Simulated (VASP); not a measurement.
All values below come from PBE GGA with D3 dispersion (Becke-Johnson damping), VASP's PBE PAW potentials (set 64) (plane waves; VASP).

VASP ran on this input.

**POSCAR**
```
Au slab of BN/Au
1.0
  5.0080000000   0.0000000000   0.0000000000
 -2.5040000000   4.3370560000   0.0000000000
  0.0000000000   0.0000000000  22.0667670000
Au
12
Direct
  0.0000000000   0.0000000000   0.3398780000
  0.3333330000   0.0000000000   0.4466260000
  0.3333330000   0.3333330000   0.5533740000
  0.0000000000   0.0000000000   0.6601220000
  0.3333330000   0.6666670000   0.3398780000
  0.6666670000   0.6666670000   0.4466260000
  0.6666670000   0.0000000000   0.5533740000
  0.3333330000   0.6666670000   0.6601220000
  0.6666670000   0.3333330000   0.3398780000
  0.0000000000   0.3333330000   0.4466260000
  0.0000000000   0.6666670000   0.5533740000
  0.6666670000   0.3333330000   0.6601220000
```

### INCAR
```
ALGO  =  Normal
DIPOL  =  0.5 0.5 0.5
EDIFF  =  1E-5
EDIFFG  =  -0.03
ENCUT  =  450
GGA  =  PE
IBRION  =  2
IDIPOL  =  3
ISIF  =  2
ISMEAR  =  1
IVDW  =  12
LASPH  =  .True.
LCHARG  =  .False.
LDIPOL  =  .True.
LMAXMIX  =  6
LREAL  =  Auto
LWAVE  =  .True.
NELM  =  100
NELMIN  =  4
NSW  =  70
PREC  =  Normal
SIGMA  =  0.1
SYMPREC  =  1E-4
SYSTEM  =  Au slab of BN/Au
```

**KPOINTS**
```
Automatic mesh
0
Gamma
6 6 1
0 0 0
```

POTCAR, in this order: Au (PBE.64 set). Program: vasp_std.

Output

### OSZICAR
```
       N       E                     dE             d eps       ncg     rms          rms(c)
DAV:   1     0.858868208027E+03    0.85887E+03   -0.56645E+04  1106   0.130E+03
DAV:   2     0.686367061776E+01   -0.85200E+03   -0.79406E+03  1271   0.286E+02
DAV:   3    -0.387621807754E+02   -0.45626E+02   -0.44205E+02  1284   0.606E+01
DAV:   4    -0.398022241758E+02   -0.10400E+01   -0.10353E+01  1272   0.934E+00
DAV:   5    -0.398333554914E+02   -0.31131E-01   -0.31123E-01  1287   0.157E+00    0.279E+01
DAV:   6    -0.368927102311E+02    0.29406E+01   -0.82833E+00  1159   0.133E+01    0.193E+01
DAV:   7    -0.368077776568E+02    0.84933E-01   -0.17562E+00  1152   0.828E+00    0.592E+00
DAV:   8    -0.367330182981E+02    0.74759E-01   -0.57120E-01  1168   0.873E+00    0.247E+00
DAV:   9    -0.366893214018E+02    0.43697E-01   -0.98813E-02  1209   0.314E+00    0.286E-01
DAV:  10    -0.366902956405E+02   -0.97424E-03   -0.16916E-02  1222   0.625E-01    0.123E-01
DAV:  11    -0.366904285669E+02   -0.13293E-03   -0.12044E-03  1225   0.251E-01    0.763E-02
DAV:  12    -0.366907488456E+02   -0.32028E-03   -0.10411E-04  1167   0.454E-02    0.222E-02
DAV:  13    -0.366909037894E+02   -0.15494E-03   -0.23559E-05   805   0.284E-02    0.521E-03
DAV:  14    -0.366909931892E+02   -0.89400E-04   -0.10354E-05   728   0.873E-03    0.223E-03
DAV:  15    -0.366910730649E+02   -0.79876E-04   -0.12210E-05   766   0.497E-03    0.245E-03
DAV:  16    -0.366910933460E+02   -0.20281E-04   -0.38253E-06   702   0.281E-03    0.102E-03
DAV:  17    -0.366910990798E+02   -0.57338E-05   -0.19525E-06   723   0.200E-03
   1 F= -.42727771E+02 E0= -.42724482E+02  d E =-.427278E+02
       N       E                     dE             d eps       ncg     rms          rms(c)
DAV:   1    -0.367170885854E+02   -0.25995E-01   -0.12817E+01  1106   0.107E+01    0.424E-01
DAV:   2    -0.367299574144E+02   -0.12869E-01   -0.13509E-01  1167   0.156E+00    0.326E-01
DAV:   3    -0.367290912875E+02    0.86613E-03   -0.58656E-03  1174   0.333E-01    0.196E-01
DAV:   4    -0.367287750252E+02    0.31626E-03   -0.20178E-03  1135   0.182E-01    0.103E-01
DAV:   5    -0.367287969106E+02   -0.21885E-04   -0.31839E-04  1213   0.857E-02    0.350E-02
DAV:   6    -0.367287429412E+02    0.53969E-04   -0.15937E-04  1135   0.380E-02    0.116E-02
DAV:   7    -0.367287392334E+02    0.37078E-05   -0.24770E-05   756   0.164E-02
   2 F= -.42755626E+02 E0= -.42752213E+02  d E =-.278555E-01
       N       E                     dE             d eps       ncg     rms          rms(c)
DAV:   1    -0.367356599983E+02   -0.69171E-02   -0.45617E+00  1106   0.636E+00    0.241E-01
DAV:   2    -0.367402316646E+02   -0.45717E-02   -0.48072E-02  1138   0.933E-01    0.192E-01
DAV:   3    -0.367399445420E+02    0.28712E-03   -0.20483E-03  1168   0.195E-01    0.115E-01
DAV:   4    -0.367398145888E+02    0.12995E-03   -0.69941E-04  1135   0.104E-01    0.638E-02
DAV:   5    -0.367398251042E+02   -0.10515E-04   -0.13506E-04  1175   0.532E-02    0.210E-02
DAV:   6    -0.367398070619E+02    0.18042E-04   -0.55295E-05  1161   0.227E-02    0.745E-03
DAV:   7    -0.367398065457E+02    0.51627E-06   -0.91914E-06   625   0.975E-03
   3 F= -.42760795E+02 E0= -.42757233E+02  d E =-.330245E-01
       N       E                     dE             d eps       ncg     rms          rms(c)
DAV:   1    -0.367581850110E+02   -0.18378E-01   -0.46528E+00  1106   0.637E+00    0.282E-01
DAV:   2    -0.367626940088E+02   -0.45090E-02   -0.45979E-02  1145   0.908E-01    0.153E-01
DAV:   3    -0.367623867835E+02    0.30723E-03   -0.20217E-03  1145   0.232E-01    0.141E-01
DAV:   4    -0.367622512640E+02    0.13552E-03   -0.50680E-04  1161   0.116E-01    0.408E-02
DAV:   5    -0.367622394387E+02    0.11825E-04   -0.58578E-05  1153   0.318E-02    0.132E-02
DAV:   6    -0.367622370096E+02    0.24291E-05   -0.63834E-06   633   0.218E-02
   4 F= -.42770976E+02 E0= -.42767405E+02  d E =-.101805E-01
       N       E                     dE             d eps       ncg     rms          rms(c)
DAV:   1    -0.367832390805E+02   -0.21000E-01   -0.41921E+01  1106   0.191E+01    0.802E-01
DAV:   2    -0.368233702550E+02   -0.40131E-01   -0.40743E-01  1145   0.270E+00    0.462E-01
DAV:   3    -0.368206205880E+02    0.27497E-02   -0.16876E-02  1152   0.647E-01    0.407E-01
DAV:   4    -0.368194478067E+02    0.11728E-02   -0.49084E-03  1175   0.342E-01    0.112E-01
DAV:   5    -0.368193810210E+02    0.66786E-04   -0.46402E-04  1201   0.851E-02    0.394E-02
DAV:   6    -0.368193479108E+02    0.33110E-04   -0.51543E-05  1136   0.567E-02    0.283E-02
DAV:   7    -0.368193337594E+02    0.14151E-04   -0.78073E-05  1120   0.288E-02    0.499E-03
DAV:   8    -0.368193395249E+02   -0.57654E-05   -0.34265E-06   634   0.655E-03
   5 F= -.42791665E+02 E0= -.42788933E+02  d E =-.308696E-01
       N       E                     dE             d eps       ncg     rms          rms(c)
DAV:   1    -0.367483406079E+02    0.70993E-01   -0.16875E+02  1106   0.385E+01    0.138E+00
DAV:   2    -0.369040169385E+02   -0.15568E+00   -0.15582E+00  1152   0.528E+00    0.946E-01
DAV:   3    -0.368944411992E+02    0.95757E-02   -0.51770E-02  1176   0.949E-01    0.719E-01
DAV:   4    -0.368903571772E+02    0.40840E-02   -0.29859E-02  1158   0.661E-01    0.179E-01
DAV:   5    -0.368898634868E+02    0.49369E-03   -0.15743E-03  1184   0.196E-01    0.782E-02
DAV:   6    -0.368897504624E+02    0.11302E-03   -0.28175E-04  1183   0.538E-02    0.415E-02
DAV:   7    -0.368897090939E+02    0.41368E-04   -0.18680E-04  1173   0.428E-02    0.596E-03
DAV:   8    -0.368897103982E+02   -0.13043E-05   -0.40214E-06   618   0.136E-02
   6 F= -.42790717E+02 E0= -.42790907E+02  d E =-.299211E-01
       N       E                     dE             d eps       ncg     rms          rms(c)
DAV:   1    -0.368180516718E+02    0.71657E-01   -0.46721E+01  1106   0.202E+01    0.799E-01
DAV:   2    -0.368636936575E+02   -0.45642E-01   -0.45648E-01  1173   0.284E+00    0.446E-01
DAV:   3    -0.368608524367E+02    0.28412E-02   -0.16805E-02  1184   0.557E-01    0.354E-01
DAV:   4    -0.368599300218E+02    0.92241E-03   -0.49256E-03  1177   0.364E-01    0.922E-02
DAV:   5    -0.368598855337E+02    0.44488E-04   -0.34452E-04  1208   0.109E-01    0.362E-02
DAV:   6    -0.368598684518E+02    0.17082E-04   -0.63355E-05  1152   0.349E-02    0.224E-02
DAV:   7    -0.368598603563E+02    0.80955E-05   -0.24220E-05   814   0.232E-02
   7 F= -.42798233E+02 E0= -.42797217E+02  d E =-.374373E-01
       N       E                     dE             d eps       ncg     rms          rms(c)
DAV:   1    -0.368614171213E+02   -0.15487E-02   -0.87042E-02  1106   0.872E-01    0.338E-02
DAV:   2    -0.368615004626E+02   -0.83341E-04   -0.84226E-04  1159   0.122E-01    0.199E-02
DAV:   3    -0.368614944029E+02    0.60597E-05   -0.29731E-05   880   0.249E-02    0.159E-02
DAV:   4    -0.368614920818E+02    0.23210E-05   -0.11523E-05   609   0.163E-02
   8 F= -.42798239E+02 E0= -.42797320E+02  d E =-.374433E-01
       N       E                     dE             d eps       ncg     rms          rms(c)
DAV:   1    -0.368646756132E+02   -0.31812E-02   -0.17115E+00  1106   0.387E+00    0.134E-01
DAV:   2    -0.368664076979E+02   -0.17321E-02   -0.17974E-02  1161   0.564E-01    0.102E-01
DAV:   3    -0.368663017282E+02    0.10597E-03   -0.69113E-04  1160   0.105E-01    0.669E-02
DAV:   4    -0.368662519093E+02    0.49819E-04   -0.25409E-04  1121   0.573E-02    0.298E-02
DAV:   5    -0.368662542593E+02   -0.23501E-05   -0.31400E-05   911   0.239E-02
   9 F= -.42798616E+02 E0= -.42797867E+02  d E =-.377471E-03
```

### OUTCAR
```
------------------------ aborting loop because EDIFF is reached ----------------------------------------
 Edisp (eV)   -5.93236
  FORCE on cell =-STRESS in cart. coord.  units (eV):
  Direction    XX          YY          ZZ          XY          YZ          ZX
  --------------------------------------------------------------------------------------
  Total      -8.52148    -8.52149    -0.14775     0.00000     0.00000     0.00000
  in kB     -28.48575   -28.48576    -0.49389     0.00000     0.00000     0.00000
  external pressure =      -19.16 kB  Pullay stress =        0.00 kB
  volume of cell :      479.29
      direct lattice vectors                 reciprocal lattice vectors
     5.008000000  0.000000000  0.000000000     0.199680511  0.115285576  0.000000000
    -2.504000000  4.337056000  0.000000000     0.000000000  0.230571152  0.000000000
     0.000000000  0.000000000 22.066767000     0.000000000  0.000000000  0.045317014
 POSITION                                       TOTAL-FORCE (eV/Angst)
 -----------------------------------------------------------------------------------
     -0.00000      0.00000      7.40316        -0.000000     -0.000000      0.013331
      1.66933      0.00000      9.84249        -0.000000      0.000000     -0.015770
      0.83467      1.44568     12.22427        -0.000000      0.000000      0.015770
     -0.00000      0.00000     14.66360        -0.000000     -0.000000     -0.013331
     -0.00000      2.89137      7.40316         0.000000     -0.000000      0.013331
      1.66933      2.89137      9.84249         0.000000     -0.000000     -0.015770
      3.33867      0.00000     12.22427        -0.000000      0.000000      0.015770
     -0.00000      2.89137     14.66360         0.000000     -0.000000     -0.013331
      2.50400      1.44568      7.40316         0.000000      0.000000      0.013331
     -0.83467      1.44568      9.84249         0.000000      0.000000     -0.015770
     -1.66933      2.89137     12.22427         0.000000     -0.000000      0.015770
      2.50400      1.44568     14.66360        -0.000000      0.000000     -0.013331
 -----------------------------------------------------------------------------------
    total drift:                                0.000000      0.000000      0.000000
  FREE ENERGIE OF THE ION-ELECTRON SYSTEM (eV)
  ---------------------------------------------------
  free  energy   TOTEN  =       -42.7986162281 eV

  energy  without entropy=      -42.7963687606  energy(sigma->0) =      -42.79786707

 reached required accuracy - stopping structural energy minimisation
```
(Selected blocks of OUTCAR.)

### CONTCAR
```
Au slab of BN/Au
   1.00000000000000
     5.0080000000000000    0.0000000000000000    0.0000000000000000
    -2.5040000000000000    4.3370559999999996    0.0000000000000000
     0.0000000000000000    0.0000000000000000   22.0667669999999987
  Au
    12
Direct
     0.0000000000000000    0.0000000000000000    0.3354892140954894
     0.3333330000000032    0.0000000000000000    0.4460323593983101
     0.3333330000000032    0.3333330000000032    0.5539676406016900
     0.0000000000000000    0.0000000000000000    0.6645107859045104
     0.3333330000000032    0.6666669999999968    0.3354892140954894
     0.6666669999999968    0.6666669999999968    0.4460323593983101
     0.6666669999999968    0.0000000000000000    0.5539676406016900
     0.3333330000000032    0.6666669999999968    0.6645107859045104
     0.6666669999999968    0.3333330000000032    0.3354892140954894
     0.0000000000000000    0.3333330000000032    0.4460323593983101
     0.0000000000000000    0.6666669999999968    0.5539676406016900
     0.6666669999999968    0.3333330000000032    0.6645107859045104
```

The cell is a thin slab with vacuum, built from Au (fcc). Its in-plane lattice is that of the BN/Au contact and was held fixed (ISIF = 2), not relaxed for the gold slab alone. Only the atoms moved, so in-plane stress remains, and the energy and layer spacings belong to this fixed cell.
